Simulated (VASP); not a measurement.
VASP runs on BeTe (space group F-43m) share one base input (PBE GGA, plane waves, VASP's PBE PAW potentials (set 64)) and change the settings named in each case.

KPOINTS:
```
Regular mesh
0
G
 8 8 8
0 0 0
```

File POSCAR:
```
BeTe
4.0551440
  0.0000000000   0.7071068253   0.7071068253
  0.7071068253   0.0000000000   0.7071068253
  0.7071068253   0.7071068253   0.0000000000
Be Te
1 1
Direct
  0.0000000000   0.0000000000   0.0000000000
  0.7500000000   0.7500000000   0.7500000000
```

### INCAR
```
EDIFF = 1E-6   # SCF stop (eV)
SYSTEM = BeTe
ISIF = 2   # forces and stress, cell fixed
LREAL = .FALSE.   # projection in real space or not
LMAXMIX = 4   # l cut-off of mixed one-centre charges
GGA = PE
LCHARG = .FALSE.
ISMEAR = 0
ENCUT = 300   # plane-wave cut-off (eV)
NELM = 100
SIGMA = 0.01   # width (eV)
LWAVE = .FALSE.
LASPH = .TRUE.   # aspherical one-centre terms
PREC = Accurate
ALGO = Normal   # blocked Davidson
```

POTCAR, in this order: Be Te (PBE.64 set). Program: vasp_std.

```csv
change,E(σ→0) (eV/atom),pressure (GPa),−TS (eV)
base run,-3.8070,-1.83,0.0000
"EDIFF = 1E-09, ENCUT = 420, KPOINTS 11×11×11 Γ-centred mesh",-3.8076,-1.85,0.0000
"ENCUT = 150, GGA removed, KPOINTS 4×4×4 Γ-centred mesh, POTCAR Be Te (LDA.64 set)",-4.2438,-5.34,0.0000
"ENCUT = 150, GGA removed, ISMEAR = 1, SIGMA = 0.2, KPOINTS 8×8×8 Γ-centred mesh shifted by (0.5, 0.5, 0.5), POTCAR Be Te (LDA.64 set)",-4.2823,-5.70,0.0005
"ENCUT = 210, GGA removed, SIGMA = 0.136, KPOINTS 4×4×4 Γ-centred mesh, POTCAR Be Te (LDA.64 set)",-4.2870,-4.68,0.0000
"EDIFF = 1E-03, KPOINTS 4×4×4 Γ-centred mesh",-3.7707,-1.48,0.0000
"AEXX = 0.2, AGGAC = 0.81, AGGAX = 0.72, ALDAC = 0.19, GGA = B3, HFRCUT = -1, ISYM = 3, LHFCALC = .TRUE., PRECFOCK = Fast, KPOINTS 2×2×2 Γ-centred mesh",-3.3291,4.91,0.0000
"AEXX = 0.25, HFSCREEN = 0.2, ISYM = 3, LHFCALC = .TRUE., PRECFOCK = Fast, KPOINTS 4×4×4 Γ-centred mesh",-4.3408,-2.76,0.0000
```
 Energies of different potentials or functionals have different zeros.  Unless said otherwise, spin-orbit coupling is left out, though it shifts the bands of the heavy elements here. At 150 and 210 eV the pressure can carry a large Pulay error, while from 300 to 420 eV it hardly moves. The 2×2×2 mesh of the B3LYP run is far too coarse, so its energy and positive pressure don't show what the functional does.

Left out are runs that ran out of time, are held back, or changed the cell or the kind of run, fixed moments of cells without a moment, rows past the twelfth, gaps on odd meshes, pressures of charged cells and columns that move by less than the noise.

The structure comes from a computed database's BeTe entry; how it stands against other phases isn't given here. The cell was not relaxed at this level, its lattice was scaled by up to 2.5 %.
